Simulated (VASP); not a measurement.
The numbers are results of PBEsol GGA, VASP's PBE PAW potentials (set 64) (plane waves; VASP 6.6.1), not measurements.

VASP ran on this input.

**KPOINTS**
```
Automatic mesh
0
G
7 7 7
```

File POSCAR:
```
SrTe
1
    3.8867909016     0.0000000000     0.0000000000
    0.0000000000     3.8867909016    -0.0000000000
   -0.0000000000     0.0000000000     3.8867909016
Sr Te
1 1
Direct
  0.0000000000   0.0000000000   0.0000000000
  0.5000000000   0.5000000000   0.5000000000
```

INCAR:
```
! general
SYSTEM   =  SrTe
PREC     =  Accurate
ENCUT    =  500   ! plane-wave cut-off (eV)
LREAL    =  .False.
LASPH    =  .True.

! electronic loop
EDIFF    =  1E-6   ! SCF stop (eV)
NELM     =  100   ! most electronic steps
ALGO     =  Normal
LMAXMIX  =  4

! smearing
ISMEAR   =  0   ! Gaussian
SIGMA    =  0.05   ! width (eV)

! functional
GGA      =  PS   ! PBEsol

! ions
IBRION   =  2   ! conjugate gradients
NSW      =  40
ISIF     =  3   ! ions, shape and volume
EDIFFG   =  -0.02
PSTRESS  =  50   ! kbar

! output
LWAVE    =  .False.
LCHARG   =  .False.
```

POTCAR, in this order: Sr_sv Te (PBE.64 set). Program: vasp_std.

What VASP printed:

### OUTCAR
```
 ion  position               nearest neighbor table
   1  0.000  0.000  0.000-   2 3.37   2 3.37   2 3.37   2 3.37   2 3.37   2 3.37   2 3.37   2 3.37
  LATTYP: Found a simple cubic cell.
 ALAT       =     3.8867909016
 Subroutine PRICEL returns:
 Original cell was already a primitive cell.
 Subroutine GETGRP returns: Found 48 space group operations
The static configuration has the point symmetry O_h .
The dynamic configuration has the point symmetry O_h .
 Subroutine INISYM returns: Found 48 space group operations
 Subroutine IBZKPT returns following result:
 Found     20 irreducible k-points:

 Following reciprocal coordinates:
            Coordinates               Weight
  0.000000  0.000000  0.000000      1.000000
  0.142857  0.000000  0.000000      6.000000
  0.285714  0.000000  0.000000      6.000000
  0.428571  0.000000  0.000000      6.000000
  0.142857  0.142857  0.000000     12.000000
  0.285714  0.142857  0.000000     24.000000
  0.428571  0.142857  0.000000     24.000000
  0.285714  0.285714  0.000000     12.000000
  0.428571  0.285714  0.000000     24.000000
  0.428571  0.428571  0.000000     12.000000
  0.142857  0.142857  0.142857      8.000000
  0.285714  0.142857  0.142857     24.000000
  0.428571  0.142857  0.142857     24.000000
  0.285714  0.285714  0.142857     24.000000
  0.428571  0.285714  0.142857     48.000000
  0.428571  0.428571  0.142857     24.000000
  0.285714  0.285714  0.285714      8.000000
  0.428571  0.285714  0.285714     24.000000
  0.428571  0.428571  0.285714     24.000000
  0.428571  0.428571  0.428571      8.000000
   k-points           NKPTS =     20   k-points in BZ     NKDIM =     20   number of bands    NBANDS=     12
   number of dos      NEDOS =    301   number of ions     NIONS =      2
   total plane-waves  NPLWV =  21952
   dimension x,y,z NGX =    28 NGY =   28 NGZ =   28
   dimension x,y,z NGXF=    56 NGYF=   56 NGZF=   56
...
```

### OSZICAR
```
       N       E                     dE             d eps       ncg     rms          rms(c)
DAV:   1     0.684649264099E+02    0.68465E+02   -0.73036E+03   480   0.116E+03
DAV:   2    -0.442684614835E+01   -0.72892E+02   -0.68763E+02   564   0.204E+02
DAV:   3    -0.823802000042E+01   -0.38112E+01   -0.37697E+01   628   0.424E+01
DAV:   4    -0.842486283389E+01   -0.18684E+00   -0.18674E+00   708   0.904E+00
DAV:   5    -0.842684291130E+01   -0.19801E-02   -0.19800E-02   640   0.103E+00    0.174E+01
DAV:   6    -0.833457419231E+01    0.92269E-01   -0.13746E-01   616   0.236E+00    0.108E+01
DAV:   7    -0.832131477181E+01    0.13259E-01   -0.17963E-01   672   0.304E+00    0.611E-01
DAV:   8    -0.831853435495E+01    0.27804E-02   -0.26639E-02   592   0.923E-01    0.249E-01
DAV:   9    -0.831866912331E+01   -0.13477E-03   -0.93817E-04   616   0.222E-01    0.107E-01
DAV:  10    -0.831870708853E+01   -0.37965E-04   -0.56050E-05   608   0.496E-02    0.207E-02
DAV:  11    -0.831871086962E+01   -0.37811E-05   -0.64816E-06   608   0.187E-02    0.148E-02
DAV:  12    -0.831871053053E+01    0.33910E-06   -0.37343E-07   388   0.452E-03
   1 F= -.64862571E+01 E0= -.64862571E+01  d E =-.648626E+01
```

OUTCAR:
```
------------------------ aborting loop because EDIFF is reached ----------------------------------------
  FORCE on cell =-STRESS in cart. coord.  units (eV):
  Direction    XX          YY          ZZ          XY          YZ          ZX
  --------------------------------------------------------------------------------------
  Total        1.8312361      1.8312361      1.8312361     -0.0000000      0.0000000      0.0000000
  in kB       49.9667832     49.9667832     49.9667832     -0.0000000      0.0000000      0.0000000
  external PRESSURE =      -0.0332168 kB  Pullay stress =      50.0000000 kB
  volume of cell :       58.72
      direct lattice vectors                 reciprocal lattice vectors
     3.886790902  0.000000000  0.000000000     0.257281656  0.000000000  0.000000000
     0.000000000  3.886790902  0.000000000     0.000000000  0.257281656  0.000000000
     0.000000000  0.000000000  3.886790902     0.000000000  0.000000000  0.257281656
 POSITION                                       TOTAL-FORCE (eV/Angst)
 -----------------------------------------------------------------------------------
      0.00000      0.00000      0.00000         0.000000      0.000000      0.000000
      1.94340      1.94340      1.94340         0.000000      0.000000      0.000000
 -----------------------------------------------------------------------------------
    total drift:                               -0.000000      0.000000      0.000000
  FREE ENERGIE OF THE ION-ELECTRON SYSTEM (eV)
  ---------------------------------------------------
  free  energy   TOTEN  =        -8.3187105305 eV

  energy  without entropy=       -8.3187105305  energy(sigma->0) =       -8.31871053
  enthalpy is  TOTEN    =        -6.4862570669 eV   P V=        1.8324534636

 reached required accuracy - stopping structural energy minimisation
```
(Selected blocks of OUTCAR.)

The structure was generated: SrTe was put into the CsCl type type (Pm-3m), which need not be its known phase. It was relaxed first under an external pressure of 5 GPa.
